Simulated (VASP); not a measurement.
# Ga2PN (P4/mmm) in VASP: a series of runs, part 2 of 2

VASP 6.6.1. Earlier steps stand in the parts before.

## (4) Relaxation of cell and atoms, PBE

This run uses another cell than the first one, of 18.03 Å³/atom, 1.141 times its volume.

Contents of INCAR:

```
SYSTEM = Ga2PN
PREC = Normal
ENCUT = 520
EDIFF = 1E-4
ISMEAR = 0
SIGMA = 0.15
LREAL = .False.
LASPH = .True.
NELM = 60
ALGO = Fast
ISIF = 3
LWAVE = .False.
LCHARG = .False.
GGA = PE
IBRION = 2
NSW = 24
EDIFFG = -0.08
KPAR = 2
```

Contents of KPOINTS:

```
regular mesh
0
Gamma
  5 5 3
  0 0 0
```

Contents of POSCAR:

```
Ga2PN
1.0
    3.1984422600     -1.8517330300      0.0000000000
    3.1984422600      1.8517330300      0.0000000000
   -0.0258941800      0.0000000000      6.0898424100
Ga P N
2 1 1
Direct
    0.3330175000      0.3330175000      0.4557679900
    0.6665675000      0.6665675000      0.0144190000
    0.3328835100      0.3328835100      0.0801720000
    0.6675320300      0.6675320300      0.6392409800
```

Potentials or basis: VASP PAW PBE potentials, release 64 (Ga_d, P, N).

Started as:

```console
cat potpaw_PBE.64/Ga_d/POTCAR potpaw_PBE.64/P/POTCAR potpaw_PBE.64/N/POTCAR > POTCAR
mpirun -np 2 vasp_std > vasp.out
```

OUTCAR:

```text
SYSTEM = Ga2PN
   PREC = Normal
   ENCUT = 520
   EDIFF = 1E-4
   ISMEAR = 0
   LREAL = .False.
   LASPH = .True.
   NELM = 60
   ISIF = 3
   GGA = PE
   IBRION = 2
   NSW = 24
   EDIFFG = -0.08

 ion  position               nearest neighbor table
   1  0.333  0.333  0.456-   3 2.29
   2  0.667  0.667  0.014-   3 2.17   3 2.17   3 2.17   4 2.28
   3  0.333  0.333  0.080-   2 2.17   2 2.17   2 2.17   1 2.29
   4  0.668  0.668  0.639-   2 2.28

  LATTYP: Found a base centered monoclinic cell.
 ALAT       =     6.3968845200
 B/A-ratio  =     0.5789484003
 C/A-ratio  =     0.9520099108
 COS(beta)  =    -0.0042519895

  Lattice vectors:

 A1 = (   3.1984422600,  -1.8517330300,   0.0000000000)
 A2 = (   3.1984422600,   1.8517330300,   0.0000000000)
 A3 = (  -0.0258941800,   0.0000000000,   6.0898424100)

Analysis of symmetry for initial positions (statically):
=====================================================================
 Subroutine PRICEL returns:
 Original cell was already a primitive cell.

 Routine SETGRP: Setting up the symmetry group for a
 base centered monoclinic supercell.

 Subroutine GETGRP returns: Found  2 space group operations
 (whereof  2 operations were pure point group operations)
 out of a pool of  4 trial point group operations.

The static configuration has the point symmetry C_1h.

Analysis of symmetry for dynamics (positions and initial velocities):
=====================================================================
 Subroutine PRICEL returns:
 Original cell was already a primitive cell.

 Routine SETGRP: Setting up the symmetry group for a
 base centered monoclinic supercell.

 Subroutine GETGRP returns: Found  2 space group operations
 (whereof  2 operations were pure point group operations)
 out of a pool of  4 trial point group operations.

The dynamic configuration has the point symmetry C_1h.

 Subroutine INISYM returns: Found  2 space group operations
 (whereof  2 operations are pure point group operations),
 and found     1 'primitive' translations

[... 141 lines left out ...]
 Free energy of the ion-electron system (eV)
  ---------------------------------------------------
  ext. energy  EPLUGINS =         0.00000000
  ---------------------------------------------------
  free energy    TOTEN  =       -17.81941465 eV

  energy without entropy =      -17.81528545  energy(sigma->0) =      -17.81735005

------------------------ aborting loop because EDIFF is reached ----------------------------------------

  FORCE on cell =-STRESS in cart. coord.  units (eV):
  Direction    XX          YY          ZZ          XY          YZ          ZX
  --------------------------------------------------------------------------------------
  -------------------------------------------------------------------------------------
  Total        1.6523309      1.6135369     -4.9369986      0.0000000      0.0000000      0.0611922
  in kB       36.6990376     35.8374039   -109.6530339      0.0000000      0.0000000      1.3591071
  external PRESSURE =     -12.3721975 kB  Pullay stress =       0.0000000 kB
[... 25 lines left out ...]
--------------------------------------- Ionic step        2  -------------------------------------------

 number of electron      36.0000048 magnetization

 E-fermi :   3.9324     XC(G=0):  -9.9987

 val. band max:        3.8630250739   @ k =   0.0000   0.0000   0.0000
 cond. band min:       3.9325186896   @ k =   0.0000   0.0000   0.0000
 fundamental gap:      0.0694936157
 Fermi energy:         3.9323866015

 k-point     1 :       0.0000    0.0000    0.0000
  band No.  band energies     occupation
      1     -10.6585      2.00000
      2     -10.4958      2.00000
      3     -10.4950      2.00000
      4     -10.3236      2.00000
      5     -10.3226      2.00000
      6     -10.3200      2.00000
[... 658 lines left out ...]
  FREE ENERGIE OF THE ION-ELECTRON SYSTEM (eV)
  ---------------------------------------------------
  free  energy   TOTEN  =       -19.7245426070 eV

  energy  without entropy=      -19.7217897619  energy(sigma->0) =      -19.72316618

[... ionic steps 4 to 11 ...]

--------------------------------------- Ionic step       12  -------------------------------------------

 number of electron      36.0000021 magnetization

------------------------ aborting loop because EDIFF is reached ----------------------------------------
[... 71 lines left out ...]
--------------------------------------- Ionic step       14  -------------------------------------------

 number of electron      36.0000018 magnetization

 Free energy of the ion-electron system (eV)
  ---------------------------------------------------
  ext. energy  EPLUGINS =         0.00000000
  ---------------------------------------------------
  free energy    TOTEN  =       -20.20468833 eV

  energy without entropy =      -20.20034700  energy(sigma->0) =      -20.20251766

 E-fermi :   5.8093     XC(G=0): -10.4768

 val. band max:        5.7713317065   @ k =   0.0000   0.0000   0.0000
 cond. band min:       6.0031730961   @ k =   0.0000   0.0000   0.3333
 fundamental gap:      0.2318413896
 Fermi energy:         5.8093195265

 k-point     1 :       0.0000    0.0000    0.0000
  band No.  band energies     occupation
      1     -10.4914      2.00000
      2      -9.6934      2.00000
      3      -9.6934      2.00000
      4      -9.6268      2.00000
      5      -9.6140      2.00000
      6      -9.6139      2.00000
[... 620 lines left out ...]
  FREE ENERGIE OF THE ION-ELECTRON SYSTEM (eV)
  ---------------------------------------------------
  free  energy   TOTEN  =       -20.2046883282 eV

  energy  without entropy=      -20.2003470016  energy(sigma->0) =      -20.20251766

 reached required accuracy - stopping structural energy minimisation
```

CONTCAR:

```text
Ga2PN
   1.00000000000000
     3.0743880816753113   -1.7751579237646105    0.0074394801824117
     3.0743880816753113    1.7751579237646105    0.0074394801824117
    -0.0124101696421180    0.0000000000000000    5.8830512042523742
  Ga              P               N
     2     1     1
Direct
     0.3335550962199138    0.3335550962199138    0.5174104687992399
     0.6664892200421482    0.6664892200421482    0.9471068903746930
     0.3331118053857604    0.3331118053857604    0.1141523719957808
     0.6668444183521725    0.6668444183521725    0.6109302388302753

  0.00000000E+00  0.00000000E+00  0.00000000E+00
  0.00000000E+00  0.00000000E+00  0.00000000E+00
  0.00000000E+00  0.00000000E+00  0.00000000E+00
  0.00000000E+00  0.00000000E+00  0.00000000E+00
```

Run time: 58 s. Hardware: 2 MPI ranks of Intel Xeon Platinum 8375C at 2.90GHz (Ice Lake), shared host; peak memory 0.18 GiB.

What came out:

```yaml
Free_energy: -20.2047 eV
Relaxed_volume: 16.05 Å³/atom
Relaxed_cell: a = 3.550 Å, b = 3.550 Å, c = 5.883 Å, α = 89.98°, β = 89.98°, γ = 60.00°
Space_group_after_relaxing_to_0.05_Å: P3m1 (No. 156)
Energy_gained_by_relaxing: 596.3 meV/atom
Ionic_steps: 14
Pressure_after_relaxing: 0.5 GPa
Largest_force_after_relaxing: 0.067 eV/Å
Band_gap_on_the_k_mesh: none (metal or under the smearing width)
```

Forces on the atoms (eV/Å):
```
Ga  -0.001  0.000 -0.040
Ga   0.002  0.000  0.002
P    0.001  0.000 -0.029
N   -0.002  0.000  0.067
```

Stress tensor (GPa, compression positive):
```
 0.61  0.00 -0.01
 0.00  0.61  0.00
-0.01  0.00  0.18
```

Step by step:
| step | energy change (eV) | largest force (eV/Å) | pressure (GPa) | volume (Å³) |
| --- | --- | --- | --- | --- |
| 1 | 0.0000 | 4.8899 | -1.24 | 72.14 |
| 2 | -1.6881 | 2.2849 | -4.38 | 70.54 |
| 3 | -1.9051 | 0.7204 | -3.74 | 69.52 |
| 4 | -2.2503 | 0.9850 | 0.53 | 64.55 |
| 5 | -2.2521 | 1.0700 | 1.75 | 64.21 |
| 6 | -2.3485 | 0.5865 | -1.32 | 65.57 |
| 7 | -2.3543 | 0.6351 | -1.99 | 66.01 |
| 8 | -2.3835 | 0.2352 | 0.41 | 64.23 |
| 9 | -2.3846 | 0.1707 | -0.57 | 64.49 |
| 10 | -2.3844 | 0.2255 | 1.02 | 64.40 |
| 11 | -2.3845 | 0.1687 | -0.54 | 64.46 |
| 12 | -2.3848 | 0.0643 | 1.98 | 64.09 |
| 13 | -2.3853 | 0.1083 | 0.13 | 64.25 |
| 14 | -2.3853 | 0.0674 | 0.47 | 64.21 |

Final structure:
```
CELL_PARAMETERS angstrom
3.07439 -1.77516 0.00744
3.07439 1.77516 0.00744
-0.01241 0.00000 5.88305
ATOMIC_POSITIONS crystal
Ga 0.33355 0.33355 0.51741
Ga 0.66649 0.66649 0.94711
P 0.33311 0.33311 0.11415
N 0.66684 0.66684 0.61093
```

Levels at points of the mesh, in eV from the Fermi level:
```tsv
k point	band 15	band 16	band 17	band 18	band 19	band 20	band 21	band 22
(0.00, 0.00, 0.00)	-2.81	-1.61	-1.32	-0.04	-0.04	3.49	4.72	4.73
```

Caveat: the k mesh is coarse (spacing up to 0.39 Å⁻¹), so the values aren't converged; the relaxation stopped at a loose force limit of 0.08 eV/Å, so its end isn't a converged minimum.

## (5) Relaxation of cell and atoms, PBE

This run uses another cell than the first one, of 17.44 Å³/atom, 1.103 times its volume.

INCAR is that of step 4.

Contents of KPOINTS:

```
regular mesh
0
Gamma
  5 4 3
  0 0 0
```

Contents of POSCAR:

```
Ga2PN
1.0
    3.3743095000      0.0000000000      0.0000000000
    0.0000000000      3.4949228200      0.0000000000
    0.0000000000      0.0000000000      5.9154897500
Ga P N
2 1 1
Direct
    0.0000000000      0.5000000000      0.2452590000
    0.0000000000      0.5000000000      0.7547410000
    0.5000000000      0.5000000000      0.5000000000
    0.0000000000      0.0000000000      0.0000000000
```

Started as:

```console
cat potpaw_PBE.64/Ga_d/POTCAR potpaw_PBE.64/P/POTCAR potpaw_PBE.64/N/POTCAR > POTCAR
mpirun -np 2 vasp_std > vasp.out
```

It took 36 s on 2 MPI ranks of Intel Xeon Platinum 8375C at 2.90GHz (Ice Lake), shared host; peak memory 0.16 GiB.

Results (log left out):

| Property | Result |
| --- | --- |
| Free energy | -19.0733 eV |
| Relaxed volume | 16.03 Å³/atom |
| Relaxed cell | a = 3.662 Å, b = 2.962 Å, c = 5.912 Å, α = 90.00°, β = 90.00°, γ = 90.00° |
| Space group after relaxing (to 0.05 Å) | Pmmm (No. 47) |
| Energy gained by relaxing | 499.5 meV/atom |
| Ionic steps | 12 |
| Pressure after relaxing | -0.4 GPa |
| Largest force after relaxing | 0.007 eV/Å |
| Band gap on the k mesh | none (metal or under the smearing width) |

Forces on the atoms (eV/Å):
```
Ga   0.000  0.000 -0.007
Ga   0.000  0.000  0.007
P    0.000  0.000  0.000
N    0.000  0.000  0.000
```

Stress tensor (GPa, compression positive):
```
-0.09  0.00  0.00
 0.00 -0.39  0.00
 0.00  0.00 -0.70
```

Step by step:
```tsv
step	energy change (eV)	largest force (eV/Å)	pressure (GPa)	volume (Å³)
1	0.0000	3.2063	-0.79	69.76
2	-1.8847	0.6682	-4.78	68.04
3	-1.8866	0.7627	-4.70	68.00
4	-1.9726	0.5844	1.11	63.10
5	-1.9818	0.6894	1.39	64.09
6	-1.9810	0.6926	-1.53	64.54
7	-1.9819	0.5995	0.83	64.24
8	-1.9817	0.6756	-0.19	64.36
9	-1.9919	0.4493	-2.07	63.98
10	-1.9979	0.0587	-0.57	64.13
11	-1.9978	0.0777	-0.74	64.11
12	-1.9979	0.0068	-0.39	64.12
```

Final structure:
```yaml
crystal:
  lattice:
    - [3.66164, 0.00000, 0.00000]
    - [0.00000, 2.96191, 0.00000]
    - [0.00000, 0.00000, 5.91173]
  atoms:
    - { symbol: Ga, position: [0.00000, 0.50000, 0.22535] }
    - { symbol: Ga, position: [0.00000, 0.50000, 0.77465] }
    - { symbol: P, position: [0.50000, 0.50000, 0.50000] }
    - { symbol: N, position: [0.00000, 0.00000, 0.00000] }
```

Levels at points of the mesh, in eV from the Fermi level:
```
           k point  band 16  band 17  band 18  band 19  band 20  band 21
(0.00, 0.00, 0.00)    -2.12    -0.83    -0.76     1.67     2.86     3.32
(0.00, 0.50, 0.00)    -4.39    -0.97    -0.86     2.77     4.19     4.48
```

Caveat: the k mesh is coarse (spacing up to 0.45 Å⁻¹), so the values aren't converged; the relaxation stopped at a loose force limit of 0.08 eV/Å, so its end isn't a converged minimum.

## (6) Summary

| k mesh | gap on the mesh (eV) | pressure (GPa) | relaxed volume (Å³/atom) | largest force (eV/Å) |
| --- | --- | --- | --- | --- |
| 4 × 4 × 4 | none | 0.1 | 14.18 | - |
| 5 × 5 × 3 | none | 0.5 | 16.05 | 0.07 |
| 5 × 4 × 3 | none | -0.4 | 16.03 | 0.01 |

Alike in all rows: task relaxation of cell and atoms; level PBE; potentials or basis VASP PAW PBE potentials, release 64 (Ga_d, P, N); no spin polarisation; cell relaxed; cutoff (eV) 520; smearing gaussian 0.15 eV; the mesh is coarse, so values aren't converged.

Caveats: all runs use coarse meshes; the relaxation stopped at a loose force limit of 0.08 eV/Å, so its end isn't a converged minimum.

Absolute energies hang on the potentials; compare differences alone.
